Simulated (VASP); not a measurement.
**VASP 6.6.1 run: TePb**

INCAR

```
ISMEAR = -5
NBANDS = 50
EDIFF = 1E-7
ISIF = 2
LCHARG = .FALSE.
GGA = PE
LREAL = .FALSE.
NELM = 51
PREC = Accurate
LASPH = .TRUE.
SIGMA = 0.5
IBRION = -1
ENCUT = 520
ISYM = 3
NSW = 0
LWAVE = .FALSE.
```

KPOINTS

```
KPOINTS created by Atomic Simulation Environment
0
Gamma
8 8 8
0 0 0
```

POSCAR

```
Pb Te
 1.0000000000000000
     0.0000000000000000    3.3005152173000001    3.2638759271000000
     3.3005152173000001    0.0000000000000000    3.2638759271000000
     3.3005152173000001    3.3005152173000001    0.0000000000000000
 Pb  Te
   1   1
Cartesian
  0.0000000000000000  0.0000000000000000  0.0000000000000000
  3.3005152172999996  3.3005152172999996  3.2638759271000000
```

The recommended PBE PAW datasets give the neutral cell 20 valence electrons.

Command

```
mpirun -np 1 vasp_std
```

OSZICAR

```
N       E                     dE             d eps       ncg     rms          rms(c)
DAV:   1     0.193697134526E+03    0.19370E+03   -0.66112E+03  6126   0.381E+02
DAV:   2     0.168840461143E+02   -0.17681E+03   -0.15587E+03  6220   0.151E+02
DAV:   3    -0.680584180383E+01   -0.23690E+02   -0.23089E+02  6958   0.475E+01
DAV:   4    -0.764967691821E+01   -0.84384E+00   -0.84235E+00  7344   0.861E+00
DAV:   5    -0.766746189797E+01   -0.17785E-01   -0.17781E-01  7512   0.139E+00
```

Standard output (part)

```
POSCAR found type information on POSCAR PbTe
 POSCAR found :  2 types and       2 ions
 LDA part: xc-table for (Slater+PW92), standard interpolation
 POSCAR, INCAR and KPOINTS ok, starting setup
 WAVECAR not read
 entering main loop
|                     _     ____    _    _    _____     _                     |
|                    | |   | |_) | | |  | | | |  __    | |                    |
|                    |_|   |  _ <  | |  | | | | |_ |   |_|                    |
|                     _    | |_) | | |__| | | |__| |    _                     |
|     internal error in CHECK_FULL_KPOINTS: KPOINTS_FULL not properly         |
|     initialised                                                             |
|     If you are not a developer, you should not encounter this problem.      |
|     Please submit a bug report.                                             |
```

VASP stopped with an error.

The run took about 76 s on one core of a shared host (Intel Xeon Platinum 8488C) and held 0.26 GiB at most.
